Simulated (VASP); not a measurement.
VASP runs on MnSb (space group P6_3/mmc) share one base input (PBE GGA, plane waves, VASP's PBE PAW potentials (set 64)) and change the settings named in each case.

POSCAR:
```
MnSb
4.0913940
  1.0000000000   0.0000000000   0.0000000000
 -0.5000000000   0.8660256138   0.0000000000
  0.0000000000   0.0000000000   1.3934084569
Mn Sb
2 2
Direct
  0.0000000000   0.0000000000   0.0000000000
  0.0000000000   0.0000000000   0.5000000000
  0.6666670000   0.3333330000   0.7500000000
  0.3333330000   0.6666670000   0.2500000000
```

KPOINTS:
```
Regular mesh
0
gamma
5 5 3
0 0 0
```

INCAR:
```
SYSTEM = MnSb
PREC = Accurate
ENCUT = 300
EDIFF = 1E-6
NELM = 100
ALGO = Normal
LREAL = .FALSE.
LASPH = .TRUE.
ISMEAR = -1
SIGMA = 0.1
GGA = PE
LMAXMIX = 4
LWAVE = .FALSE.
LCHARG = .FALSE.
ISIF = 2
ISPIN = 2
LORBIT = 11
```

POTCAR, in this order: Mn_pv Sb (PBE.64 set). Program: vasp_std. The INCAR's line for the spin-polarised start is left out here.

Problem. The input is changed, and against the base run the pressure increases by 0.09 GPa. Name the change that produced these shifts.
(A) GGA_COMPAT = .FALSE., ISPIN removed, LNONCOLLINEAR = .TRUE., LSORBIT = .TRUE., another spin-polarised start, program vasp_ncl
(B) KPOINTS 2×2×2 Γ-centred mesh
(C) GGA removed, POTCAR Mn_pv Sb (LDA.64 set)

Solution. A, GGA_COMPAT = .FALSE., ISPIN removed, LNONCOLLINEAR = .TRUE., LSORBIT = .TRUE., another spin-polarised start, program vasp_ncl

At this cut-off the stress carries a Pulay error, which pulls relaxed volumes low. The run has a spin-polarised start. Other spin orders were not tried in this run.

The structure comes from a computed database's MnSb entry; how it stands against other phases isn't given here. The cell was not relaxed at this level, and it may have been scaled.
